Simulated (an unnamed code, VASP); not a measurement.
**Al (liquid Al at 1200 K) in two plane-wave programs**

One calculation is typed for both programs; each brings its own data sets. How far apart do they land? The cell is taken from a series of runs on this material, whose earlier steps may have relaxed, scaled, displaced or heated it; both programs get it as it stands.

Program: the unnamed code. Level of theory: plane waves, with VASP 6.6.1 beside it; PBE. Results are calculated unless marked as measured.

### Step 1. The structure

The cell holds 183 atoms: 183 Al. Its edges and angles: a = 15.200 Å, b = 15.200 Å, c = 15.200 Å, α = 90.0°, β = 90.0°, γ = 90.0°. As first built, before any earlier steps moved the atoms or strained the cell (in the runner's words): 183 atoms (183 Al) placed at random at 2.39 g/cm^3, melted at 1400 K for 10 ps at fixed volume with the Finnis-Sinclair Al potential (Mendelev, file Al_mm.eam.fs of the LAMMPS distribution). Snapshot at the end of a hold of 10 ps at 1200 K and zero pressure.

### Step 2. The unnamed code: single point, PBE

The unnamed code runs on its default PAW (the set named soft_2) files.

A single point takes one fixed geometry, so differences don't come from the geometry; what else differs is listed under the comparison.

Input file input.yaml:

```yaml
crystal:
  lattice:
    - [15.20039, 0.0, 0.0]
    - [0.0, 15.20039, 0.0]
    - [0.0, 0.0, 15.20039]
  atoms:
    - { symbol: Al, position: [0.38411, 0.22106, 0.01342] }
    - { symbol: Al, position: [0.07167, 0.29114, 0.18568] }
    - { symbol: Al, position: [0.7611, 0.94383, 0.50482] }
    - { symbol: Al, position: [0.75323, 0.82556, 0.08544] }
    - { symbol: Al, position: [0.97404, 0.05314, 0.34318] }
    - { symbol: Al, position: [0.89148, 0.60345, 0.20192] }
    - { symbol: Al, position: [0.60559, 0.42697, 0.02425] }
    - { symbol: Al, position: [0.21692, 0.28419, 0.5626] }
    - { symbol: Al, position: [0.29508, 0.77143, 0.90957] }
    - { symbol: Al, position: [0.82559, 0.58421, 0.4934] }
    - { symbol: Al, position: [0.88541, 0.73489, 0.37403] }
    - { symbol: Al, position: [0.2585, 0.102, 0.49468] }
    - { symbol: Al, position: [0.39484, 0.318, 0.8612] }
    - { symbol: Al, position: [0.20436, 0.28907, 0.85819] }
    - { symbol: Al, position: [0.34986, 0.15791, 0.33322] }
    - { symbol: Al, position: [0.206, 0.75943, 0.06615] }
    - { symbol: Al, position: [0.77316, 0.27546, 0.35822] }
    - { symbol: Al, position: [0.65939, 0.5523, 0.644] }
    - { symbol: Al, position: [0.25124, 0.1819, 0.18084] }
    - { symbol: Al, position: [0.27361, 0.91264, 0.53264] }
    - { symbol: Al, position: [0.9298, 0.9035, 0.42779] }
    - { symbol: Al, position: [0.61945, 0.28589, 0.91662] }
    - { symbol: Al, position: [0.7741, 0.88033, 0.68001] }
    - { symbol: Al, position: [0.55815, 0.15193, 0.61881] }
    - { symbol: Al, position: [0.63137, 0.1072, 0.95953] }
    - { symbol: Al, position: [0.14815, 0.70959, 0.40707] }
    - { symbol: Al, position: [0.16262, 0.52587, 0.81222] }
    - { symbol: Al, position: [0.33742, 0.76511, 0.69293] }
    - { symbol: Al, position: [0.05301, 0.63693, 0.11037] }
    - { symbol: Al, position: [0.05921, 0.10906, 0.50903] }
[... 147 atom lines left out ...]
    - { symbol: Al, position: [0.87823, 0.30444, 0.48193] }
    - { symbol: Al, position: [0.90376, 0.54122, 0.03195] }
    - { symbol: Al, position: [0.50046, 0.46411, 0.89484] }
    - { symbol: Al, position: [0.03575, 0.02646, 0.70314] }
    - { symbol: Al, position: [0.71012, 0.81189, 0.38922] }
    - { symbol: Al, position: [0.77192, 0.08615, 0.62819] }
kpoints:
  mp_grid: { grid: [1, 1, 1] }
hamiltonian:
  xc: pbe
scf:
  occupations: { method: fermi_dirac, width: 0.1 }
output:
  forces: true
  stress: true
  populations: true
  dos:
    method: { smearing: { sigma: 0.1 } }
    de: 0.1
    projected: { site_lists: { Al: [Al] } }
  eigenvalues: true
  write_density: true
  write_potential: true
  volumetric_format: npy
  elf: true
```

Started as:

```
$ dft run input.yaml --threads 4 --pin off --max-ram 8192MiB --backend cpu --events-out ev --progress --plain --runs-dir out
```

Numbers of over 12 decimals in the logs are rounded to 6 here.

The log of the run:

```text
Engine: dft, aarch64-unknown-linux-gnu
Pseudopotentials: kind: paw
Pseudopotential: Al, paw, valence charge 3, recommended cutoff 420 eV (normal), Al.paw
Functional definition: PBE
  parameter kappa = 0.804
  parameter beta = 0.066725
  exchange = pbe_x(kappa = kappa, mu = beta*pi^2/3)
  correlation = pbe_c(beta = beta)
Crystal: 183 atoms, lattice volume = 3512.078 Å³
Basis set: ecut = 420 eV, 68699 PW (Γ), exchange–correlation on 216×216×216 points (8 copies of the dense FFT grid, shifted against one another)
Bands: 458, of which v1, the nominal top of the filled ones, is band 275 counted from 1 (274 counted from 0)
Symmetry: 1 space group operations
Space group: P1 (ITA 1), of the structure as read, at distance tolerance 1.5e-4 Å
k-points: 1
Non-local potential: Al, projectors of the file, l = 0: 2, l = 1: 2, l = 2: 1
PAW form: soft (Blöchl's): semilocal exchange-correlation on the pseudo side does not see the compensation charge
PAW one-centre angular grid: Al, 110 points (default); XC on 64 Gauss nodes
Initial density: superposition of atomic densities (neutral atoms: chi_scale 0, normalization atom), corrected by the library's trained network
Initial wavefunctions: pseudopotential atomic-orbital guess
Functional: x = pbe(κ = 0.804, μ = 0.219515), c = pbe(β = 0.066725)
SCF iter   1: F=—  HF=-98322.361380 eV  |F-HF|=—  |Δ(HF+E_count)|=         —  Δρ=2.34e-3  dr2=7.27e-1  ethr=1.77e-3  ⟨swp⟩=7.0  Hψ=2330  notcnv=0  defer=9
preconditioner: auto → Kerker (q_TF=auto, 2.002 Å⁻¹)  [metal: Δε(μ)=0.023 eV  Ē_g=6.058 eV  σ=0.100 eV  W_gap=0.06  n_scr=460 (ndim 8)  ℏωp=14.7 eV  f_vac=0.000  D(μ)=94.46/eV (n_scr^D=618)]
SCF iter   2: F=—  HF=-98322.299948 eV  |F-HF|=—  |Δ(HF+E_count)|=   6.14e-2  Δρ=1.37e-3  dr2=2.03e-1  ethr=1.32e-4  ⟨swp⟩=1.0  Hψ=527  notcnv=0  defer=9
SCF iter   3: F=—  HF=-98322.265911 eV  |F-HF|=—  |Δ(HF+E_count)|=   3.40e-2  Δρ=2.06e-4  dr2=3.23e-3  ethr=3.69e-5  ⟨swp⟩=3.0  Hψ=707  notcnv=0  defer=9
SCF iter   4: F=—  HF=-98322.265499 eV  |F-HF|=—  |Δ(HF+E_count)|=   4.13e-4  Δρ=7.52e-5  dr2=3.19e-4  ethr=5.89e-7  ⟨swp⟩=1.0  Hψ=441  notcnv=0  defer=9
SCF iter   5: F=—  HF=-98322.265490 eV  |F-HF|=—  |Δ(HF+E_count)|=   8.33e-6  Δρ=1.35e-5  dr2=1.58e-5  ethr=5.80e-8  ⟨swp⟩=2.0  Hψ=770  notcnv=0  defer=9
SCF iter   6: F=—  HF=-98322.266277 eV  |F-HF|=—  |Δ(HF+E_count)|=   7.87e-4  Δρ=4.22e-6  dr2=1.27e-6  ethr=2.88e-9  ⟨swp⟩=2.0  Hψ=722  notcnv=0  defer=9
SCF iter   7: F=-98322.266277 eV  HF=-98322.266277 eV  |F-HF|=2.37e-8  |Δ(HF+E_count)|=   3.80e-8  Δρ=8.27e-7  dr2=6.04e-8  ethr=1.82e-11  ⟨swp⟩=15.0  Hψ=2968  notcnv=0
SCF 1 converged in 7 iterations: F = -98322.266277 eV  dr2 = 6.04e-8
  greatest PAW one-centre occupation: 0.481 electrons in one spin orbital (limit 2), on the Al atom at site 71 (counted from 0), in its partial waves of l = 0
SCF converged after 7 iterations
Free energy (F): -98322.266277 eV
Harris-Foulkes:  -98322.266277 eV  (|F-HF|=2.37e-8)
Internal energy: -98319.108616 eV  (E = F + TS)
E sigma→0 (E₀):  -98320.687447 eV
Entropy (-TS):   -3.157661 eV (-17.255 meV/atom)
Fermi energy:    6.544393 eV
--- Per-component energies (eV) ---
  E_band       = 1252.550878
  E_kinetic    = 3912.869705
  E_local      = 820.149206  (includes V_loc(G=0)·N_el)
  E_nonlocal   = 1932.431286
  E_hartree    = 189.078797
  E_xc         = -7140.286958
  E_vxc        = -5123.887497  (∫ρ·V_xc dr)
  E_paw        = -85517.738945  (= ΣΔE_a)
  E_vpaw       = -667.170627  (= ΣTr[D̂ρ^β])
  E_aug_tail   = -0.000373  (compensation charges beyond the density's cutoff)
  E_ewald      = -12515.611334
  E_smearing   = -3.157661  (= −TS)
  E_closure    = 0.000000  (closes the sum)
  Σ components = -98322.266277   (vs F -98322.266277, Δ=0.00e0)
--- Forces (eV/Å), atoms counted from 1 ---
  atom   1  Al    -0.21628151    -0.76779220    -0.21631395
  atom   2  Al     0.10346924     0.21726056    -0.17289423
  atom   3  Al     0.25920218     0.30800954    -0.12766321
  atom   4  Al     0.29889295    -0.57419079    -0.51051213
  atom   5  Al     0.14368456     0.60250845     0.20588654
  atom   6  Al     0.06523578    -0.02347645    -0.08683669
  atom   7  Al     0.61472002     0.21648970     0.56111134
  atom   8  Al     0.15013551     0.26616414     0.31995755
  atom   9  Al     0.29938602     0.27634575    -0.61939388
  atom  10  Al     0.24728148    -0.10175249     0.07408074
  atom  11  Al    -0.45400564    -0.45155752    -0.24038058
  atom  12  Al    -0.31182087     0.67246426    -0.79191018
  atom  13  Al    -0.02075568    -0.20684974    -0.28891579
  atom  14  Al    -0.13833151     0.35362227     0.63307054
  atom  15  Al     0.21306042    -0.36682345    -0.15227429
  atom  16  Al     0.02389647     0.57797782     0.70234718
  atom  17  Al    -0.28853542    -0.01138317    -0.36362463
  atom  18  Al     0.08998209    -0.43893788    -0.24527788
[...]
atom 182  Al     0.07238441    -0.02419892     0.14657498
  atom 183  Al    -0.07732527    -0.83001456     0.70239381
  max |Σ_I F_I| component: 9.89e-6 eV/Å
--- Stress (GPa, compression-positive) ---
       -1.533365       0.386832      -0.055250
        0.386832      -1.413622       0.212321
       -0.055250       0.212321      -2.158729
  P = ⅓ Tr σ = -1.7019 GPa (-17.019 kbar)
--- Band table (eV) ---
  k-point 0: bands = [... 271 lower, 6.4897, 6.4986, 6.5230, 6.5428, 6.5675, 6.5918, 6.6158, 6.6244, ... 179 higher]
--- Löwdin populations: 183 sites ---
  site symbol       q [e]
     0     Al      3.0120
     1     Al      2.9485
     2     Al      2.9580
     3     Al      2.9932
     4     Al      2.9945
     5     Al      2.9767
     6     Al      2.9205
     7     Al      2.9632
     8     Al      3.0003
     9     Al      2.9414
    10     Al      2.9717
    11     Al      2.9108
    12     Al      2.9876
    13     Al      2.9133
    14     Al      2.9400
    15     Al      3.0145
    16     Al      2.9721
    17     Al      2.9853
    18     Al      2.9257
    19     Al      2.9373
    20     Al      2.9731
    21     Al      2.9011
    22     Al      2.9667
    23     Al      2.8830
[...]
175     Al      3.0111
   176     Al      2.9533
   177     Al      3.0521
   178     Al      2.9812
   179     Al      3.0389
   180     Al      3.0267
   181     Al      2.9114
   182     Al      3.0020
  spilling = 0.012410 (of n_electrons = 549.000000)
```

Run time: 84 s. Hardware: 4 threads of Arm Neoverse V1, shared host; peak memory 4.3 GiB.

In the SCF lines HF is the Harris–Foulkes energy and dr2 the Hartree energy of the density residual, in eV; the loop may stop once dr2 is under the threshold and the program's other checks hold. Hψ counts applications of the Hamiltonian.

### Step 3. VASP: single point, PBE

The same cell, functional, mesh and smearing now go to VASP, with its own data sets.

Lines of VASP's logs that name or quote its potential files are left out.

Input file INCAR:

```
SYSTEM = Al
PREC = Accurate
ENCUT = 500
EDIFF = 1E-06
NELM = 120
ISMEAR = -1
SIGMA = 0.1
LREAL = Auto
ALGO = Normal
GGA = PE
NBANDS = 416
LORBIT = 11
LWAVE = .FALSE.
LCHARG = .FALSE.
ISIF = 2
LASPH = .TRUE.
GGA_COMPAT = .FALSE.
NCORE = 4
```

Input file POSCAR:

```
Al
1.0
   15.2003900000      0.0000000000      0.0000000000
    0.0000000000     15.2003900000      0.0000000000
    0.0000000000      0.0000000000     15.2003900000
Al
183
Direct
    0.3841100000      0.2210600000      0.0134200000
    0.0716700000      0.2911400000      0.1856800000
    0.7611000000      0.9438300000      0.5048200000
    0.7532300000      0.8255600000      0.0854400000
    0.9740400000      0.0531400000      0.3431800000
    0.8914800000      0.6034500000      0.2019200000
    0.6055900000      0.4269700000      0.0242500000
    0.2169200000      0.2841900000      0.5626000000
    0.2950800000      0.7714300000      0.9095700000
    0.8255900000      0.5842100000      0.4934000000
    0.8854100000      0.7348900000      0.3740300000
    0.2585000000      0.1020000000      0.4946800000
    0.3948400000      0.3180000000      0.8612000000
    0.2043600000      0.2890700000      0.8581900000
    0.3498600000      0.1579100000      0.3332200000
    0.2060000000      0.7594300000      0.0661500000
    0.7731600000      0.2754600000      0.3582200000
    0.6593900000      0.5523000000      0.6440000000
    0.2512400000      0.1819000000      0.1808400000
    0.2736100000      0.9126400000      0.5326400000
    0.9298000000      0.9035000000      0.4277900000
    0.6194500000      0.2858900000      0.9166200000
    0.7741000000      0.8803300000      0.6800100000
    0.5581500000      0.1519300000      0.6188100000
    0.6313700000      0.1072000000      0.9595300000
    0.1481500000      0.7095900000      0.4070700000
    0.1626200000      0.5258700000      0.8122200000
    0.3374200000      0.7651100000      0.6929300000
    0.0530100000      0.6369300000      0.1103700000
    0.0592100000      0.1090600000      0.5090300000
[... 147 atom lines left out ...]
    0.8782300000      0.3044400000      0.4819300000
    0.9037600000      0.5412200000      0.0319500000
    0.5004600000      0.4641100000      0.8948400000
    0.0357500000      0.0264600000      0.7031400000
    0.7101200000      0.8118900000      0.3892200000
    0.7719200000      0.0861500000      0.6281900000
```

Input file KPOINTS:

```
Automatic mesh
0
Gamma
1 1 1
0 0 0
```

PAW data sets: Al (PBE family, release 64).

Started as:

```
$ mpirun -np 16 vasp_gam
```

The log of the run:

```text
[banner, memory and clock lines left out]
running   16 mpi-ranks, on    1 nodes
[...]
LDA part: xc-table for (Slater+PW92), standard interpolation
 POSCAR, INCAR and KPOINTS ok, starting setup
[...]
entering main loop
       N       E                     dE             d eps       ncg     rms          rms(c)
DAV:   1     0.172851673040E+04    0.17285E+04   -0.20835E+05   832   0.108E+03
DAV:   2    -0.399928314484E+03   -0.21284E+04   -0.19014E+04  1104   0.166E+02
DAV:   3    -0.645524769438E+03   -0.24560E+03   -0.23240E+03  1016   0.468E+01
DAV:   4    -0.653067868135E+03   -0.75431E+01   -0.74011E+01  1016   0.866E+00
[...]
DAV:  17    -0.644880324154E+03    0.14473E-05   -0.34172E-05   976   0.112E-02    0.180E-02
DAV:  18    -0.644880314026E+03    0.10128E-04   -0.14996E-05   976   0.705E-03    0.112E-02
DAV:  19    -0.644880313694E+03    0.33173E-06   -0.48361E-06   776   0.230E-03
   1 F= -.64488031E+03 E0= -.64330247E+03  d E =-.315569E+01
```

Parts of OUTCAR (step 3):

```text
  FREE ENERGIE OF THE ION-ELECTRON SYSTEM (eV)
  ---------------------------------------------------
  free  energy   TOTEN  =      -644.8803136944 eV

  energy  without entropy=     -641.7246201864  energy(sigma->0) =     -643.30246694

[... 1 further part left out ...]
```

This run has no spin polarisation. Its electron count is odd, so without a moment it is a metal by construction.

### Step 4. Differences

Known differences besides the potentials themselves: the cutoff is 420 eV in the unnamed code and 500 eV in VASP (PREC = Accurate, projectors in real space). Total energies have different zeros and are not compared.

The two programs side by side:

```tsv
quantity	unnamed code	VASP	difference
pressure (GPa)	-1.70	-1.73	+0.02
```

Forces on 9 of the 183 atoms, those with the largest forces and the largest differences (eV/Å; atoms numbered as in POSCAR):

```tsv
atom	unnamed code x, y, z	VASP x, y, z
Al4	0.299, -0.574, -0.511	0.305, -0.574, -0.512
Al40	-0.481, 1.013, 1.231	-0.482, 1.012, 1.230
Al44	1.731, 0.646, 0.255	1.729, 0.649, 0.252
Al54	-0.788, -1.439, -1.032	-0.783, -1.436, -1.033
Al75	0.878, 2.102, 0.144	0.878, 2.098, 0.145
Al105	-0.120, 1.776, -0.735	-0.118, 1.778, -0.734
Al123	0.071, -0.089, -1.683	0.069, -0.089, -1.684
Al146	-0.079, 1.402, 1.105	-0.077, 1.406, 1.104
Al151	0.224, 0.093, -0.368	0.224, 0.096, -0.362
```

The forces differ by 1.6 meV/Å r.m.s., which is 0.3 % of the r.m.s. force of 0.478 eV/Å (both taken over all components).

### Step 5. What came out

| Quantity | Value |
| --- | --- |
| r.m.s. force difference (single point, PBE) | 0.34 % of the r.m.s. force |

The r.m.s. force difference is 0.34 % of the r.m.s. force (single point, PBE), within the 3 % picked in this series as the mark of a large difference. How closely two codes agree says nothing of how well the functional describes the real material.

[Lines on the potential files, build, host, timing and source positions are cut from VASP's logs without a mark.]

[Logs are printed without paths, hosts, clocks, repeated set-up lines and the standing remarks that a program may print on its own settings, such as how far it seeks lower states.]

[Hosts, paths, dates, database ids (printed as entryN), source tags and the programs' standing remarks are cut or masked in the printed files.]

[VASP runs that did not converge can be left out without a line of their own.]
